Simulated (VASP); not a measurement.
# Si13P2Pt3Au2 in VASP: further runs

The runs below take Si13P2Pt3Au2 through single point, with PBE.

All numbers are computed with VASP 6.6.1; they aren't measurements. Logs are shortened: lines on timing, memory, paths and dates and some standing lists are left out, and cuts for length are marked.

## Step 1: The cell of the first run

The cell holds a disordered packing, 20 atoms: a = 6.480 Å, b = 6.786 Å, c = 7.158 Å, α = 87.59°, β = 90.56°, γ = 90.05°.

## Step 2: Single point, PBE

INCAR reads:

```
SYSTEM = Si13P2Pt3Au2
PREC     = Accurate       ! precision mode
ENCUT    = 520            ! plane-wave cutoff, eV
EDIFF    = 1E-6           ! SCF threshold, eV
ISMEAR   = -1             ! smearing method
SIGMA    = 0.081          ! smearing width, eV
LREAL    = Auto         
LASPH    = .TRUE.         ! aspherical terms in the spheres
NELM     = 100            ! most SCF steps
ALGO     = Normal         ! electronic algorithm
ISIF     = 2              ! what is computed and relaxed
LWAVE    = .FALSE.        ! write WAVECAR
LCHARG   = .FALSE.        ! write CHGCAR
GGA      = PE             ! functional
ISYM     = 0            
NBANDS   = 73             ! bands
```

KPOINTS reads:

```
Automatic mesh
0
Gamma
  1 1 1
  0.25 0.25 0.25
```

POSCAR reads:

```
Si13P2Pt3Au2
1.0
    6.4794480000     -0.0023350000     -0.0331270000
   -0.0023350000      6.7843160000      0.1466780000
   -0.0331270000      0.1466780000      7.1568870000
Si Pt P Au
13 3 2 2
Direct
    0.6263229300      0.4160957857      0.9438304813
    0.9092967443      0.5552681398      1.0851094412
    0.6658835967      0.9345606974      0.2613258016
    0.1620170522      0.9026872692      0.5739212839
    0.1144432320      0.4057216073      0.7408038896
    0.1013772677     -0.0104128065      0.2413755666
    0.2644485371      0.5347516594      1.0740755139
    0.4023037413      0.6276973365      0.7559845120
    0.5100604159      0.2875709259      0.3961259194
    0.8326597867      0.1071539820      0.5058889974
    0.2262441009      0.8929078668      0.9177392137
    0.7026577666      0.5925668708      0.3387815709
    0.8583767827      0.1747327641      0.8240023903
    0.3908016623      0.1583099860      0.6880005922
    0.4094254698      0.1580466227      0.1185438690
    0.8756704110      0.9068239354      0.0123301112
    0.6546729030      0.8907818422      0.7416323955
    0.8949142726      0.6877558817      0.6405827237
    0.3885984260      0.6576538535      0.4195572388
    0.0852331893      0.3235511629      0.3533228459
```

Potentials or basis: VASP PAW PBE potentials, release 64 (Si, Pt, P, Au).

The run is started by

```sh
cat potpaw_PBE.64/Si/POTCAR potpaw_PBE.64/Pt/POTCAR potpaw_PBE.64/P/POTCAR potpaw_PBE.64/Au/POTCAR > POTCAR
mpirun -np 1 vasp_std > vasp.out
```

OUTCAR:

```text
SYSTEM = Si13P2Pt3Au2
   PREC = Accurate
   ENCUT = 520
   EDIFF = 1E-6
   ISMEAR = -1
   LREAL = Auto
   LASPH = .TRUE.
   NELM = 100
   ISIF = 2
   GGA = PE
   ISYM = 0

 ion  position               nearest neighbor table
   1  0.626  0.416  0.944-   2 2.31   8 2.40  13 2.41  15 2.54   7 2.67  14 2.99
   2  0.909  0.555  0.085-  12 2.29   1 2.31   7 2.31  16 2.43  20 2.68   5 3.02
   3  0.666  0.935  0.261-  16 2.27  12 2.37  10 2.40  15 2.44  19 2.81   9 2.81   6 2.85
   4  0.162  0.903  0.574-  18 2.30  14 2.44   6 2.46  11 2.49  19 2.52  10 2.58   8 2.71  20 3.24

   5  0.114  0.406  0.741-  13 2.35   8 2.40  18 2.46  14 2.50   7 2.74  20 2.86   2 3.02  19 3.33

   6  0.101  0.990  0.241-  16 2.27  20 2.44  15 2.45   4 2.46  11 2.57  10 2.73   3 2.85  19 3.14

   7  0.264  0.535  0.074-   2 2.31   8 2.51  11 2.64   1 2.67  20 2.68  15 2.73   5 2.74  19 2.76

   8  0.402  0.628  0.756-   5 2.40   1 2.40  19 2.41  17 2.42  11 2.47   7 2.51   4 2.71  14 3.24

   9  0.510  0.288  0.396-  15 2.29  14 2.37  12 2.44  10 2.53  19 2.64  20 2.78   3 2.81
  10  0.833  0.107  0.506-  13 2.35   3 2.40  20 2.43  17 2.48   9 2.53   4 2.58   6 2.73  18 2.99
                            14 3.18
  11  0.226  0.893  0.918-  16 2.38   8 2.47   4 2.49   6 2.57  14 2.62  15 2.63   7 2.64  13 3.11

  12  0.703  0.593  0.339-  19 2.17   2 2.29   3 2.37   9 2.44  18 2.59  20 3.08  16 3.30
  13  0.858  0.175  0.824-  16 2.22   5 2.35  10 2.35   1 2.41  17 2.42  11 3.11  14 3.18
  14  0.391  0.158  0.688-   9 2.37   4 2.44   5 2.50  17 2.51  11 2.62   1 2.99  15 3.08  13 3.18
                            10 3.18   8 3.24  20 3.26
  15  0.409  0.158  0.119-   9 2.29   3 2.44   6 2.45   1 2.54  11 2.63   7 2.73  20 2.95  14 3.08

  16  0.876  0.907  0.012-  13 2.22   3 2.27   6 2.27  11 2.38  17 2.40   2 2.43  18 3.11  12 3.30

  17  0.655  0.891  0.742-  18 2.23  16 2.40   8 2.42  13 2.42  10 2.48  14 2.51
  18  0.895  0.688  0.641-  17 2.23   4 2.30   5 2.46  12 2.59  10 2.99  16 3.11
  19  0.389  0.658  0.420-  12 2.17   8 2.41   4 2.52   9 2.64   7 2.76   3 2.81  20 3.05   6 3.14
                             5 3.33
  20  0.085  0.324  0.353-  10 2.43   6 2.44   2 2.68   7 2.68   9 2.78   5 2.86  15 2.95  19 3.05
                            12 3.08   4 3.24  14 3.26

IMPORTANT INFORMATION: All symmetrisations will be switched off!
NOSYMM: (Re-)initialisation of all symmetry stuff for point group C_1.

----------------------------------------------------------------------------------------

                                     Primitive cell

  volume of cell :     314.4600

  direct lattice vectors                    reciprocal lattice vectors
     6.479448000 -0.002335000 -0.033127000     0.154337797  0.000037691  0.000713609
    -0.002335000  6.784316000  0.146678000     0.000037691  0.147464145 -0.003022054
    -0.033127000  0.146678000  7.156887000     0.000713609 -0.003022054  0.139790793

  length of vectors
     6.479533103  6.785901817  7.158466551     0.154339451  0.147495113  0.139825276

  position of ions in fractional coordinates (direct lattice)
     0.626322930  0.416095786  0.943830481
     0.909296744  0.555268140  0.085109441
     0.665883597  0.934560697  0.261325802
     0.162017052  0.902687269  0.573921284
     0.114443232  0.405721607  0.740803890
     0.101377268  0.989587194  0.241375567
[... 12 lines left out ...]
     0.388598426  0.657653854  0.419557239
     0.085233189  0.323551163  0.353322846

  ion indices of the primitive-cell ions
   primitive index   ion index
                 1           1
                 2           2
                 3           3
                 4           4
                 5           5
                 6           6
[... 12 lines left out ...]
                19          19
                20          20

----------------------------------------------------------------------------------------

 KPOINTS: Automatic mesh

Automatic generation of k-mesh.
 Grid dimensions read from file:
 generate k-points for:    1    1    1

 Generating k-lattice:

  Cartesian coordinates                     Fractional coordinates (reciprocal lattice)
     0.154337797  0.000037691  0.000713609     1.000000000  0.000000000 -0.000000000
     0.000037691  0.147464145 -0.003022054     0.000000000  1.000000000  0.000000000
     0.000713609 -0.003022054  0.139790793     0.000000000  0.000000000  1.000000000

  Length of vectors
     0.154339451  0.147495113  0.139825276

  Shift w.r.t. Gamma in fractional coordinates (k-lattice)
     0.250000000  0.250000000  0.250000000

 Subroutine IBZKPT returns following result:
 ===========================================

 Found      1 irreducible k-points:

 Following reciprocal coordinates:
            Coordinates               Weight
  0.250000  0.250000  0.250000      2.000000
   k-points           NKPTS =      1   k-points in BZ     NKDIM =      1   number of bands    NBANDS=     73
   number of dos      NEDOS =    301   number of ions     NIONS =     20
   total plane-waves  NPLWV = 129600
   dimension x,y,z NGX =    48 NGY =   50 NGZ =   54
   dimension x,y,z NGXF=    96 NGYF=  100 NGZF=  108
   ions per type =              13   3   2   2
   NGX,Y,Z   is equivalent  to a cutoff of  12.32, 12.25, 12.54 a.u.
   NGXF,Y,Z  is equivalent  to a cutoff of  24.63, 24.50, 25.08 a.u.
 SYSTEM =  Si13P2Pt3Au2
   PREC   = accura    normal or accurate (medium, high low for compatibility)
   ISTART =      0    job   : 0-new  1-cont  2-samecut
   ICHARG =      2    charge: 1-file 2-atom 10-const
   ISPIN  =      1    spin polarized calculation?
   LNONCOLLINEAR =      F non collinear calculations
   LSORBIT =      F    spin-orbit coupling
   LASPH  =      T    aspherical Exc in radial PAW
   ENCUT  =  520.0 eV  38.22 Ry    6.18 a.u.  12.05 12.62 13.31*2*pi/ulx,y,z
   NELM   =    100;   NELMIN=  2; NELMDL= -5     # of ELM steps
   EDIFF  = 0.1E-05   stopping-criterion for ELM
   LREAL  =      T    real-space projection
   EDIFFG = 0.1E-04   stopping-criterion for IOM
   NSW    =      0    number of steps for IOM
   IBRION =     -1    ionic relax: 0-MD 1-quasi-New 2-CG
   NFREE  =      0    steps in history (QN), initial steepest desc. (CG)
   ISIF   =      2    stress and relaxation
   ISYM   =      0    0-nonsym 1-usesym 2-fastsym
   POTIM  = 0.5000    time-step for ionic-motion
   TEBEG  =    0.0;   TEEND  =   0.0 temperature during run
   PSTRESS=    0.0 pullay stress
   NELECT =     114.0000    total number of electrons
   NUPDOWN=      -1.0000    fix difference up-down
   EMIN   =  10.00;   EMAX   =-10.00  energy-range for DOS
   EFERMI =   0.00;   METHOD = LEGACY
   ISMEAR =    -1;   SIGMA  =   0.08  broadening in eV -4-tet -1-fermi 0-gaus
   EFERMI_NEDOS =   21; number of points for ismear=-14 and -15
   IALGO  =     38    algorithm
   IMIX   =      4    mixing-type and parameters
     AMIX     =   0.40;   BMIX     =  1.00
     AMIX_MAG =   1.60;   BMIX_MAG =  1.00
  volume/ion in A,a.u.               =      15.72       106.10
  Fermi-wavevector in a.u.,A,eV,Ry     =   1.167315  2.205905 18.539620  1.362624
  Thomas-Fermi vector in A             =   2.303816
   LORBIT       =      0    0 simple, 1 ext, 2 COOP (PROOUT), +10 PAW based schemes
   GGA     = PE    functional components
   LHFCALC =     F    Hartree Fock is set to
   AEXX    =    0.0000 exact exchange contribution
   IVDW    =     0    specifies the selected vdW correction
   LEPSILON=     F    determine dielectric tensor
   LRPA    =     F    only Hartree local field effects (RPA)
 non-spin polarized calculation
  energy-cutoff  :      520.00
  volume of cell :      314.46
 maximum number of plane-waves:      8462
 NGX is ok and might be reduce to    48
   NGX = 25   NGY = 25   NGZ = 27

 number of electron     113.9999998 magnetization

 Free energy of the ion-electron system (eV)
  ---------------------------------------------------
  ext. energy  EPLUGINS =         0.00000000
  ---------------------------------------------------
  free energy    TOTEN  =      -104.81782601 eV

  energy without entropy =     -104.73529983  energy(sigma->0) =     -104.77656292

 E-fermi :   9.2910     XC(G=0): -11.2660

 val. band max:        9.0776897348   @ k =   0.2500   0.2500   0.2500
 cond. band min:       9.5026997647   @ k =   0.2500   0.2500   0.2500
 fundamental gap:      0.4250100299
 Fermi energy:         9.2909849044

 k-point     1 :       0.2500    0.2500    0.2500
  band No.  band energies     occupation
      1      -4.6042      2.00000
      2      -2.8067      2.00000
      3      -2.4759      2.00000
      4      -2.1184      2.00000
      5      -1.3158      2.00000
      6      -0.8568      2.00000
[... 61 lines left out ...]
     68      12.2015      0.00000
     69      12.4263      0.00000
 [bands above 69 left out]

------------------------ aborting loop because EDIFF is reached ----------------------------------------

  FORCE on cell =-STRESS in cart. coord.  units (eV):
  Direction    XX          YY          ZZ          XY          YZ          ZX
  --------------------------------------------------------------------------------------
  -------------------------------------------------------------------------------------
  Total       28.0881835     22.9544200     17.7858198     -1.3539400      3.4114020     -4.0102907
  in kB      143.1096043    116.9530230     90.6189477     -6.8983394     17.3811310    -20.4324754
  external PRESSURE =     116.8938583 kB  Pullay stress =       0.0000000 kB

 VOLUME and BASIS-vectors are now :
 -----------------------------------------------------------------------------
  energy-cutoff  :      520.00
  volume of cell :      314.46
      direct lattice vectors                 reciprocal lattice vectors
     6.479448000 -0.002335000 -0.033127000     0.154337797  0.000037691  0.000713609
    -0.002335000  6.784316000  0.146678000     0.000037691  0.147464145 -0.003022054
    -0.033127000  0.146678000  7.156887000     0.000713609 -0.003022054  0.139790793

 POSITION                                       TOTAL-FORCE (eV/Angst)
 -----------------------------------------------------------------------------------
      4.02599      2.95990      6.79517        -1.451836     -0.915109     -0.829530
      5.88762      3.77747      0.66044         0.444721     -0.483301     -0.139769
      4.30372      6.37713      1.98530        -1.702497      0.628301      0.395586
      1.02866      6.20792      4.23453         0.233411     -0.028196     -0.157381
      0.71604      2.86094      5.35757        -0.021516     -0.242288     -0.669034
      0.64656      6.74884      1.86929         1.323455      0.625297      1.166624
[... 12 lines left out ...]
      2.50247      4.52236      3.08631        -3.806004      0.547427     -0.389397
      0.53980      2.24670      2.57333         0.139824      1.591947      0.120982
 -----------------------------------------------------------------------------------
    total drift:                               -0.009966     -0.015873     -0.003254

  FREE ENERGIE OF THE ION-ELECTRON SYSTEM (eV)
  ---------------------------------------------------
  free  energy   TOTEN  =      -104.8178260097 eV

  energy  without entropy=     -104.7352998285  energy(sigma->0) =     -104.77656292
```

Run time: 28 s. Hardware: 1 thread of Intel Xeon 6975P-C (Granite Rapids), shared host; peak memory 0.34 GiB.

What came out:

```yaml
Free_energy: -104.8178 eV
Pressure: 11.7 GPa
Largest_force: 3.900 eV/Å
```

Forces in eV/Å, atoms in the order of the input:
```
Si  -1.452 -0.915 -0.830
Si   0.445 -0.483 -0.140
Si  -1.702  0.628  0.396
Si   0.233 -0.028 -0.157
Si  -0.022 -0.242 -0.669
Si   1.323  0.625  1.167
Si   0.704 -0.475  0.117
Si   0.714 -0.139  0.708
Si   0.458  0.254  0.629
Si  -0.449  0.463  0.120
Si   0.813  0.457 -0.275
Si   3.626 -0.490  1.349
Si  -0.103  2.237 -1.243
Pt   0.132 -0.136  1.284
Pt  -0.204  0.004 -0.822
Pt   0.282 -1.929 -0.004
P   -0.701 -0.483 -0.139
P   -0.433 -1.487 -1.221
Au  -3.806  0.547 -0.389
Au   0.140  1.592  0.121
```

Stress tensor (GPa, compression positive):
```
14.31 -0.69 -2.04
-0.69 11.70  1.74
-2.04  1.74  9.06
```

Caveat: the k points lie up to 0.97 Å⁻¹ apart; the atoms stand as in a frame of molecular dynamics; spin-orbit coupling is left out, which moves the levels of the heavy elements.

(Part 1 of 4 ends here.)
